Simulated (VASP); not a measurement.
All values below come from LDA (Ceperley-Alder, Perdew-Zunger), VASP's LDA PAW potentials (set 64) (plane waves; VASP).

The input files of a VASP run:

### INCAR
```
SYSTEM = BN
PREC = Accurate
ENCUT = 520
EDIFF = 1E-8
NELM = 100
ALGO = Normal
LREAL = .FALSE.
LASPH = .TRUE.
ISMEAR = 0
SIGMA = 0.01
LWAVE = .FALSE.
LCHARG = .FALSE.
LEPSILON = .TRUE.
```

File POSCAR:
```
BN
1
    0.0000000000     1.8269401835     1.8269401835
    1.8269401835     0.0000000000     1.8269401835
    1.8269401835     1.8269401835     0.0000000000
B N
1 1
Direct
  0.0000000000   0.0000000000   0.0000000000
  0.2500000000   0.2500000000   0.2500000000
```

KPOINTS:
```
Automatic mesh
0
Gamma
12 12 12
0 0 0
```

POTCAR, in this order: B N (LDA.64 set). Program: vasp_std.

The resulting files:

OUTCAR:
```
 ion  position               nearest neighbor table
   1  0.000  0.000  0.000-   2 1.58   2 1.58   2 1.58   2 1.58
   2  0.250  0.250  0.250-   1 1.58   1 1.58   1 1.58   1 1.58
  LATTYP: Found a face centered cubic cell.
 ALAT       =     3.6538803670
 Subroutine PRICEL returns:
 Original cell was already a primitive cell.
 Subroutine GETGRP returns: Found 24 space group operations
The static configuration has the point symmetry T_d .
The dynamic configuration has the point symmetry T_d .
 Subroutine INISYM returns: Found 24 space group operations
 Subroutine IBZKPT returns following result:
 Found     72 irreducible k-points:

 Following reciprocal coordinates:
            Coordinates               Weight
  0.000000  0.000000  0.000000      1.000000
  0.083333  0.000000  0.000000      8.000000
  0.166667  0.000000  0.000000      8.000000
  0.250000  0.000000  0.000000      8.000000
  0.333333  0.000000  0.000000      8.000000
  0.416667  0.000000  0.000000      8.000000
  0.500000  0.000000  0.000000      4.000000
  0.083333  0.083333  0.000000      6.000000
  0.166667  0.083333  0.000000     24.000000
  0.250000  0.083333  0.000000     24.000000
  0.333333  0.083333  0.000000     24.000000
  0.416667  0.083333  0.000000     24.000000
  0.500000  0.083333  0.000000     24.000000
 -0.416667  0.083333  0.000000     24.000000
 -0.333333  0.083333  0.000000     24.000000
 -0.250000  0.083333  0.000000     24.000000
 -0.166667  0.083333  0.000000     24.000000
 -0.083333  0.083333  0.000000     12.000000
  0.166667  0.166667  0.000000      6.000000
  0.250000  0.166667  0.000000     24.000000
  0.333333  0.166667  0.000000     24.000000
  0.416667  0.166667  0.000000     24.000000
  0.500000  0.166667  0.000000     24.000000
 -0.416667  0.166667  0.000000     24.000000
...
```

### OUTCAR
```


 HEAD OF MICROSCOPIC STATIC DIELECTRIC TENSOR (INDEPENDENT PARTICLE, excluding Hartree and local field effects)
 ------------------------------------------------------
           4.783522     0.000000     0.000000
           0.000000     4.783522     0.000000
           0.000000    -0.000000     4.783522
 ------------------------------------------------------

 MACROSCOPIC STATIC DIELECTRIC TENSOR (including local field effects in DFT)
 ------------------------------------------------------
           4.623398     0.000000     0.000000
           0.000000     4.623398     0.000000
          -0.000000    -0.000000     4.623398
 ------------------------------------------------------

 PIEZOELECTRIC TENSOR (including local field effects)  for field in x, y, z        (e  Angst)
          XX          YY          ZZ          XY          YZ          ZX
  --------------------------------------------------------------------------------
  x    -0.00000     0.00000    -0.00000     0.00000    -0.78184     0.00000
  y    -0.00000     0.00000    -0.00000     0.00000     0.00000    -0.78184
  z    -0.00000     0.00000     0.00000    -0.78184     0.00000     0.00000

 PIEZOELECTRIC TENSOR (including local field effects)  for field in x, y, z        (C/m^2)
          XX          YY          ZZ          XY          YZ          ZX
  --------------------------------------------------------------------------------
  x    -0.00000     0.00000    -0.00000     0.00000    -1.02712     0.00000
  y    -0.00000     0.00000    -0.00000     0.00000     0.00000    -1.02712
  z    -0.00000     0.00000     0.00000    -1.02712     0.00000     0.00000

 BORN EFFECTIVE CHARGES (including local field effects) (in |e|, cummulative output)
 ---------------------------------------------------------------------------------
 ion    1
    1     1.90165     0.00000    -0.00000
    2     0.00000     1.90165     0.00000
    3    -0.00000     0.00000     1.90165
 ion    2
    1    -1.90165    -0.00000     0.00000
    2    -0.00000    -1.90165    -0.00000
    3     0.00000    -0.00000    -1.90165
```
(Selected blocks of OUTCAR.)

The compound is BN in the zinc blende structure. This cell is one point of a volume scan, at 1.06 of the reference volume.
